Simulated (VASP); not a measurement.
OSZICAR of a VASP run on SrF2 (fluorite):

**OSZICAR**
```
       N       E                     dE             d eps       ncg     rms          rms(c)
DAV:   1     0.146850273370E+03    0.14685E+03   -0.14037E+04  1248   0.145E+03
DAV:   2    -0.124358456319E+02   -0.15929E+03   -0.15504E+03  1616   0.311E+02
DAV:   3    -0.184068945712E+02   -0.59710E+01   -0.59630E+01  1768   0.629E+01
DAV:   4    -0.186172878102E+02   -0.21039E+00   -0.21037E+00  1744   0.846E+00
DAV:   5    -0.186207363279E+02   -0.34485E-02   -0.34485E-02  1712   0.101E+00    0.143E+01
DAV:   6    -0.170129082230E+02    0.16078E+01   -0.85863E+00  1248   0.201E+01    0.121E+01
DAV:   7    -0.170097755097E+02    0.31327E-02   -0.22354E-01  1648   0.420E+00    0.637E+00
DAV:   8    -0.170295023218E+02   -0.19727E-01   -0.44758E-02  1664   0.258E+00    0.532E-01
DAV:   9    -0.170372876434E+02   -0.77853E-02   -0.10354E-02  1712   0.725E-01    0.343E-01
DAV:  10    -0.170387656266E+02   -0.14780E-02   -0.13087E-03  1304   0.279E-01    0.903E-02
DAV:  11    -0.170389773771E+02   -0.21175E-03   -0.18741E-04  1504   0.947E-02    0.224E-02
DAV:  12    -0.170389990564E+02   -0.21679E-04   -0.33442E-05  1456   0.396E-02    0.190E-02
DAV:  13    -0.170389984808E+02    0.57553E-06   -0.29980E-06  1688   0.141E-02
   1 F= -.17038998E+02 E0= -.17038998E+02  d E =-.170390E+02
       N       E                     dE             d eps       ncg     rms          rms(c)
DAV:   1    -0.170472493882E+02   -0.82503E-02   -0.26192E+00  1248   0.155E+01    0.604E-01
DAV:   2    -0.170518200322E+02   -0.45706E-02   -0.57845E-02  1728   0.229E+00    0.475E-01
DAV:   3    -0.170516475221E+02    0.17251E-03   -0.10080E-03  1752   0.236E-01    0.267E-01
DAV:   4    -0.170515913649E+02    0.56157E-04   -0.25629E-04  1824   0.171E-01    0.348E-02
DAV:   5    -0.170515976772E+02   -0.63123E-05   -0.40919E-05  1440   0.524E-02    0.110E-02
DAV:   6    -0.170515971245E+02    0.55267E-06   -0.23767E-06  1344   0.185E-02
   2 F= -.17051597E+02 E0= -.17051597E+02  d E =-.125986E-01
       N       E                     dE             d eps       ncg     rms          rms(c)
DAV:   1    -0.170329024988E+02    0.18695E-01   -0.19520E+01  1248   0.421E+01    0.155E+00
DAV:   2    -0.170688702504E+02   -0.35968E-01   -0.45098E-01  1704   0.636E+00    0.124E+00
DAV:   3    -0.170675220125E+02    0.13482E-02   -0.85737E-03  1776   0.691E-01    0.723E-01
DAV:   4    -0.170670332225E+02    0.48879E-03   -0.17763E-03  1880   0.454E-01    0.128E-01
DAV:   5    -0.170670836279E+02   -0.50405E-04   -0.31919E-04  1416   0.150E-01    0.323E-02
DAV:   6    -0.170670802628E+02    0.33650E-05   -0.23732E-05  1768   0.579E-02    0.779E-03
DAV:   7    -0.170670810685E+02   -0.80571E-06   -0.56255E-06  1488   0.200E-02
   3 F= -.17067081E+02 E0= -.17067081E+02  d E =-.280826E-01
       N       E                     dE             d eps       ncg     rms          rms(c)
DAV:   1    -0.170669301474E+02    0.15012E-03   -0.15778E-01  1248   0.379E+00    0.137E-01
DAV:   2    -0.170672019269E+02   -0.27178E-03   -0.34346E-03  1696   0.558E-01    0.108E-01
DAV:   3    -0.170671922998E+02    0.96271E-05   -0.60290E-05  1752   0.567E-02    0.620E-02
DAV:   4    -0.170671889235E+02    0.33763E-05   -0.15987E-05  1872   0.427E-02    0.810E-03
DAV:   5    -0.170671893258E+02   -0.40234E-06   -0.25175E-06  1256   0.130E-02
   4 F= -.17067189E+02 E0= -.17067189E+02  d E =-.281908E-01
       N       E                     dE             d eps       ncg     rms          rms(c)
DAV:   1    -0.170671910133E+02   -0.20899E-05   -0.14275E-01  1248   0.330E+00    0.538E-02
DAV:   2    -0.170674072622E+02   -0.21625E-03   -0.23005E-03  1456   0.416E-01    0.461E-02
DAV:   3    -0.170673995859E+02    0.76763E-05   -0.16209E-05  1920   0.362E-02    0.315E-02
DAV:   4    -0.170673929468E+02    0.66391E-05   -0.21846E-05  1792   0.515E-02    0.423E-03
DAV:   5    -0.170673933507E+02   -0.40390E-06   -0.36381E-06  1264   0.150E-02
   5 F= -.17067393E+02 E0= -.17067393E+02  d E =-.204025E-03
       N       E                     dE             d eps       ncg     rms          rms(c)
DAV:   1    -0.170669874305E+02    0.40552E-03   -0.37778E-01  1248   0.536E+00    0.872E-02
DAV:   2    -0.170675620329E+02   -0.57460E-03   -0.61115E-03  1440   0.678E-01    0.746E-02
DAV:   3    -0.170675417788E+02    0.20254E-04   -0.42898E-05  1920   0.588E-02    0.511E-02
DAV:   4    -0.170675242338E+02    0.17545E-04   -0.57088E-05  1776   0.833E-02    0.703E-03
DAV:   5    -0.170675253233E+02   -0.10894E-05   -0.96008E-06  1280   0.245E-02    0.373E-03
DAV:   6    -0.170675252122E+02    0.11104E-06   -0.27091E-07   688   0.675E-03
   6 F= -.17067525E+02 E0= -.17067525E+02  d E =-.335886E-03
```

Question: Which electronic solver shows in the log?

Answer: It is blocked Davidson (ALGO = Normal, or the opening steps of other solvers). The INCAR had ALGO = Normal.

Question: Can the final energy be trusted as converged?

Answer: The calculation finished and met its thresholds. It stopped with EDIFF = 1E-6, NELM = 100, NSW = 40 and EDIFFG = -0.01 after 6 ionic steps (PBE GGA, plane waves, VASP's PBE PAW potentials (set 64)).

The compound is SrF2 in the fluorite structure. In the starting cell atoms are displaced from their ideal sites. This run relaxes the ions in a fixed cell. Symmetry was kept, so distortions that lower it aren't found.
